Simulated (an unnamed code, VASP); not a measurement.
**One calculation of Zr2CCl2, two programs**

File INCAR:

```
SYSTEM = Zr2CCl2
PREC     = Accurate       ! precision mode
ENCUT    = 520            ! plane-wave cutoff, eV
EDIFF    = 1E-6           ! SCF threshold, eV
ISMEAR   = 0              ! smearing method
SIGMA    = 0.1            ! smearing width, eV
LREAL    = .False.        ! projectors in reciprocal space
LASPH    = .True.         ! aspherical terms in the spheres
NELM     = 100            ! most SCF steps
ALGO     = Fast           ! electronic algorithm
ISIF     = 2              ! what is computed and relaxed
LWAVE    = .False.        ! write WAVECAR
LCHARG   = .False.        ! write CHGCAR
LDIPOL   = .True.       
IDIPOL   = 3            
DIPOL    = 0.5 0.5 0.468
GGA      = PE             ! functional
IVDW     = 12             ! dispersion correction
NBANDS   = 29             ! bands
```

The input KPOINTS:

```
regular mesh
0
Gamma
  12 12 1
  0 0 0
```

The input POSCAR:

```
Zr2CCl2
1.0
    3.4100000000      0.0000000000      0.0000000000
   -1.7050000000      2.9531466269      0.0000000000
    0.0000000000      0.0000000000     36.3616797528
Zr C Cl
2 1 2
Direct
    0.3333333333      0.6666666667      0.5009899765
    0.6666666667      0.3333333333      0.4340603355
    0.0000000000      0.0000000000      0.4675251560
    0.6666666667      0.3333333333      0.5511021530
    0.3333333333      0.6666666667      0.3839481590
```

Input for the unnamed code:

```yaml
crystal:
  lattice:
    - [3.41, 0.0, 0.0]
    - [-1.705, 2.9531466269, 0.0]
    - [0.0, 0.0, 36.3616797528]
  atoms:
    - { symbol: Zr, position: [0.3333333333, 0.6666666667, 0.5009899765] }
    - { symbol: Zr, position: [0.6666666667, 0.3333333333, 0.4340603355] }
    - { symbol: C, position: [0.0, 0.0, 0.467525156] }
    - { symbol: Cl, position: [0.6666666667, 0.3333333333, 0.551102153] }
    - { symbol: Cl, position: [0.3333333333, 0.6666666667, 0.383948159] }
  periodic: [true, true, false]
basis:
  ecutwfc: 420
kpoints:
  mp_grid: { grid: [12, 12, 1] }
hamiltonian:
  xc: pbe
  dispersion: d3bj
scf:
  occupations: { method: gaussian, width: 0.1 }
output:
  forces: true
  stress: true
  eigenvalues: true
  write_density: true
  write_potential: true
  elf: true
  volumetric_format: npy
```

Alike in both runs: task single point; functional PBE; dispersion D3(BJ); k mesh 12 × 12 × 1; occupations gaussian, width 0.1 eV; no spin polarisation.

```csv
,VASP,unnamed code
version,VASP 6.6.1,unnamed code
potentials or method,"VASP PAW PBE potentials, release 64 (Zr_sv, C, Cl)","scalar-relativistic, plane waves, PAW"
plane-wave cutoff (eV),520,420
valence electrons in the cell,42,42
```

The unnamed code gave:

```
gap on the k mesh at the Fermi level (eV) : none
rms of the force components (eV/Å)        : 0.124
```

Question: Estimate VASP's values.

Answer: gap on the k mesh at the Fermi level (eV): none; rms of the force components (eV/Å): 0.120.

Atom by atom the forces differ by 0.003 eV/Å (rms over components). A gap of «none» marks a metal or a gap that the smearing closes. The unnamed code warned: «xc_potential_rough_in_thin_density».

Time and hardware:

- unnamed code: 13 s of wall time on 1 thread of an Arm Neoverse V2, started by `dft run input.yaml --threads 1 --pin off --max-ram 3072MiB --backend cpu --events-out ev --progress --plain --runs-dir out`.

Each run was timed once on a shared host, so it is rough. A run may also have computed things that aren't shown. The unnamed code was a development build. These times show the scale of the cost.
